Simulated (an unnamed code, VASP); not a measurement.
# GeSe2 (1T-GeSe2 monolayer): VASP beside the unnamed code, part 2 of 2

Wanted: the spread between two codes on one cell, functional and k mesh. Of the first pair: The structure shown is the start of the unnamed-code relaxation below; VASP solves that cell, so the two are compared at the walk's first step.

VASP 6.6.1 and the unnamed code.

So far: The starting structure; the unnamed code: relaxation, PBE with D3(BJ); VASP: single point, PBE with D3(BJ), start cell, pair 1.

**3. VASP: single point, PBE with D3(BJ), start cell, pair 1 (continued)**

Level of this step: PBE with D3(BJ); plane waves and PAW (Se, Ge_d) (VASP).

Numbers of over 12 decimals in the logs are rounded to 6 here.

OUTCAR, selected parts (step 3):

```text
ion  position               nearest neighbor table
   1  0.667  0.333  0.464-   3 2.30   3 2.30   3 2.30
   2  0.333  0.667  0.536-   3 2.30   3 2.30   3 2.30
   3  0.000  0.000  0.500-   1 2.30   1 2.30   1 2.30   2 2.30   2 2.30   2 2.30

  LATTYP: Found a hexagonal cell.
 ALAT       =     3.2887400000
 C/A-ratio  =    11.0060214550

 Subroutine GETGRP returns: Found 12 space group operations
 (whereof 12 operations were pure point group operations)

The static configuration has the point symmetry D_3d.

 Found     19 irreducible k-points:

   k-points           NKPTS =     19   k-points in BZ     NKDIM =     19   number of bands    NBANDS=     19

   dimension x,y,z NGX =    24 NGY =   24 NGZ =  240
   dimension x,y,z NGXF=    48 NGYF=   48 NGZF=  480

   ENCUT  =  410.0 eV  30.13 Ry    5.49 a.u.   5.43  5.43 59.76*2*pi/ulx,y,z

   NELECT =      26.0000    total number of electrons

 k-points in reciprocal lattice and weights: Automatic mesh
   0.00000000  0.00000000  0.00000000       0.007
   0.08333333  0.00000000  0.00000000       0.042
   0.16666667  0.00000000  0.00000000       0.042
   0.25000000  0.00000000  0.00000000       0.042
   0.33333333  0.00000000  0.00000000       0.042
   0.41666667  0.00000000  0.00000000       0.042
   0.50000000  0.00000000  0.00000000       0.021
   0.08333333  0.08333333  0.00000000       0.042
   0.16666667  0.08333333  0.00000000       0.083
[...]
0.33333333  0.25000000  0.00000000       0.083
   0.33333333  0.33333333  0.00000000       0.014

 dipolmoment           0.000000      0.000000      0.000003 electrons x Angstroem

 average (electrostatic) potential at core
       1 -61.6676       2 -61.6675       3 -83.3712

 E-fermi :  -3.4161

 k-point     1 :       0.0000    0.0000    0.0000
  band No.  band energies     occupation
    ...
      9      -5.3957      2.00000
     10      -4.5780      2.00000
     11      -4.5779      2.00000
     12      -3.8970      1.99987
     13      -3.8970      1.99987
     14      -0.4900      0.00000
     15       0.1847      0.00000
     16       1.1882      0.00000
     17       1.1882      0.00000
     18       1.3171      0.00000
    ...

 k-point     2 :       0.0833    0.0000    0.0000
  band No.  band energies     occupation
    ...
      9      -5.8460      2.00000
     10      -5.3062      2.00000
     11      -5.1564      2.00000
     12      -4.3552      2.00000
     13      -3.5816      1.92953
     14      -0.0001      0.00000
     15       0.6350      0.00000
     16       1.1669      0.00000
     17       1.4337      0.00000
     18       1.6181      0.00000
    ...

 k-point     3 :       0.1667    0.0000    0.0000
  band No.  band energies     occupation
    ...
      9      -7.7349      2.00000
     10      -5.9957      2.00000
     11      -5.5714      2.00000
     12      -5.1421      2.00000
     13      -3.4629      1.43686
     14      -0.6703      0.00000
     15       1.1823      0.00000
     16       1.8100      0.00000
     17       2.0835      0.00000
     18       2.1378      0.00000
    ...

 Edisp (eV)   -0.95195

  Total      14.31519    14.31519    14.53423     0.00000     0.00000    -0.00000
  in kB      67.64850    67.64848    68.68361     0.00000     0.00000    -0.00000
  external pressure =       67.99 kB  Pullay stress =        0.00 kB

  energy-cutoff  :      410.00
  volume of cell :      339.04
      direct lattice vectors                 reciprocal lattice vectors
     3.288740000  0.000000000  0.000000000     0.304067819  0.175553661  0.000000000
    -1.644370000  2.848132000  0.000000000     0.000000000  0.351107322  0.000000000
     0.000000000  0.000000000 36.195943000     0.000000000  0.000000000  0.027627406

 POSITION                                       TOTAL-FORCE (eV/Angst)
 -----------------------------------------------------------------------------------
      1.64437      0.94938     16.80000         0.000000     -0.000000     -5.626006
      0.00000      1.89875     19.39594        -0.000000      0.000000      5.626006
      0.00000      0.00000     18.09797         0.000000      0.000000      0.000000
 -----------------------------------------------------------------------------------
    total drift:                               -0.000000     -0.000000      0.000602

  FREE ENERGIE OF THE ION-ELECTRON SYSTEM (eV)
  ---------------------------------------------------
  free  energy   TOTEN  =       -10.5160186706 eV

  energy  without entropy=      -10.5108609836  energy(sigma->0) =      -10.51343983

 vacuum level on the upper side and lower side of the slab         1.889         1.889

 total charge
# of ion       s       p       d       tot
------------------------------------------
    1        1.485   2.513   0.077   4.075
    2        1.485   2.513   0.077   4.075
    3        1.055   1.415  10.322  12.793
--------------------------------------------------
tot          4.025   6.441  10.476  20.943

[... 3 further parts left out ...]
```

**4. Comparison**

Known differences besides the potentials themselves: the unnamed code cuts the interaction across the vacuum, VASP repeats the sheet with a dipole correction (LDIPOL); the data sets hold 46 valence electrons in the unnamed code (on its default PAW (the set named soft_2) files) and 26 in VASP; the cutoff is 420 eV in the unnamed code and 410 eV in VASP. Total energies have different zeros and are not compared.

Forces (eV/Å; atoms numbered as in POSCAR):

| atom | unnamed code x, y, z | VASP x, y, z |
| --- | --- | --- |
| Se1 | 0.000, 0.000, -5.568 | 0.000, 0.000, -5.626 |
| Se2 | 0.000, 0.000, 5.568 | 0.000, 0.000, 5.626 |
| Ge3 | 0.000, 0.000, 0.000 | 0.000, 0.000, 0.000 |

The forces differ by 28 meV/Å r.m.s., which is 1.0 % of the r.m.s. force of 2.652 eV/Å (both taken over all components). Where the cell holds vacuum, a pressure given here is an average over it and none of the material.

**5. The unnamed code: relaxation, PBE with D3(BJ)**

This run makes the geometry at which the two programs are then compared.

The structure compared here is the end of the unnamed-code relaxation.

This is the run of step 2 again, met here at its other cell.

**6. VASP: single point, PBE with D3(BJ), relaxed cell, pair 2**

The same cell, functional, mesh and smearing now go to VASP, with its own data sets.

Input file INCAR:

```
SYSTEM = GeSe2
PREC = Accurate
ENCUT = 410
EDIFF = 1E-06
NELM = 120
ISMEAR = -1
SIGMA = 0.05
LREAL = .FALSE.
ALGO = Normal
GGA = PE
IVDW = 12
NBANDS = 19
LORBIT = 11
LWAVE = .FALSE.
LCHARG = .FALSE.
ISIF = 2
LDIPOL = .TRUE.
IDIPOL = 3
DIPOL = 0.5 0.5 0.5
LVHAR = .TRUE.
LASPH = .TRUE.
GGA_COMPAT = .FALSE.
NELMDL = -8
```

Input file POSCAR:

```
GeSe2
1.0
    3.5873738036      0.0000000000      0.0000000000
   -1.7936869018      3.1067568468      0.0000000000
    0.0000000000      0.0000000000     36.1959427854
Se Ge
2 1
Direct
    0.6666666667      0.3333333333      0.4580056243
    0.3333333333      0.6666666667      0.5419943757
    0.0000000000      0.0000000000      0.5000000000
```

Input file KPOINTS:

```
Automatic mesh
0
Gamma
12 12 1
0 0 0
```

The projector-augmented-wave data sets are Se and Ge_d (PBE family, release 64).

The run is started by

```console
> mpirun -np 1 vasp_std
```

Log:

```text
[... set-up lines as in an earlier step ...]
 entering main loop
       N       E                     dE             d eps       ncg     rms          rms(c)
DAV:   1     0.167627380764E+03    0.16763E+03   -0.97384E+03   858   0.966E+02
DAV:   2     0.912721565133E+01   -0.15850E+03   -0.15292E+03   997   0.208E+02
DAV:   3    -0.113611799724E+02   -0.20488E+02   -0.20389E+02   953   0.929E+01
DAV:   4    -0.120051379222E+02   -0.64396E+00   -0.64302E+00  1034   0.216E+01
[...]
DAV:  22    -0.118872522956E+02   -0.29399E-05   -0.46127E-08   753   0.893E-04    0.148E-04
DAV:  23    -0.118872533721E+02   -0.10765E-05   -0.15010E-08   742   0.466E-04    0.124E-04
DAV:  24    -0.118872538603E+02   -0.48819E-06   -0.54752E-09   719   0.405E-04
   1 F= -.12650480E+02 E0= -.12645732E+02  d E =-.949554E-02
```

OUTCAR, selected parts (step 6):

```text
 Edisp (eV)   -0.76323

  Total      -0.01320    -0.01320    -0.00924     0.00000     0.00000    -0.00000
  in kB      -0.05242    -0.05242    -0.03671     0.00000     0.00000    -0.00000
  external pressure =       -0.05 kB  Pullay stress =        0.00 kB

 POSITION                                       TOTAL-FORCE (eV/Angst)
 -----------------------------------------------------------------------------------
      1.79369      1.03559     16.57795         0.000000      0.000000     -0.020567
     -0.00000      2.07117     19.61800        -0.000000     -0.000000      0.020567
      0.00000      0.00000     18.09797         0.000000      0.000000      0.000000
 -----------------------------------------------------------------------------------
    total drift:                                0.000000      0.000000      0.000000

  FREE ENERGIE OF THE ION-ELECTRON SYSTEM (eV)
  ---------------------------------------------------
  free  energy   TOTEN  =       -12.6504798958 eV

  energy  without entropy=      -12.6409843542  energy(sigma->0) =      -12.64573212

[... 1 part as in an earlier step ...]

[... 2 further parts left out ...]
[key lines of the parts left out:]
E-fermi :  -3.9187
```

**7. Side by side**

What differs besides the data sets and the points named for the pairs above, as far as they apply: the data sets hold 46 valence electrons in the unnamed code (on its default PAW (the set named soft_2) files) and 26 in VASP. Total energies have different zeros and are not compared.

The largest component of a force difference here is 20 meV/Å. Where the cell holds vacuum, a pressure given here is an average over it and none of the material.

**8. What came out**

```json
{
  "r.m.s. force difference (single point, PBE with D3(BJ), start cell, pair 1)": "1.0 % of the r.m.s. force",
  "r.m.s. force difference (single point, PBE with D3(BJ), relaxed cell, pair 2)": "9.6 meV/Å"
}
```

In words: The r.m.s. force difference is 9.6 meV/Å (single point, PBE with D3(BJ), relaxed cell, pair 2), within the 12 meV/Å picked in this series as the mark of a large difference. The data sets hold unlike numbers of valence electrons (46 in the unnamed code and 26 in VASP), so part of the differences may come from the potentials. Such differences can come from data sets, numerical settings and the points named under the comparisons, not from the functional's error against experiment.

[Lines on the potential files, build, host, timing and source positions are cut from VASP's logs without a mark.]

[Logs are printed without paths, hosts, clocks, repeated set-up lines and the standing remarks that a program may print on its own settings, such as how far it seeks lower states.]

[Hosts, paths, dates, database ids (printed as entryN), source tags and the programs' standing remarks are cut or masked in the printed files.]

[VASP runs that did not converge can be left out without a line of their own.]
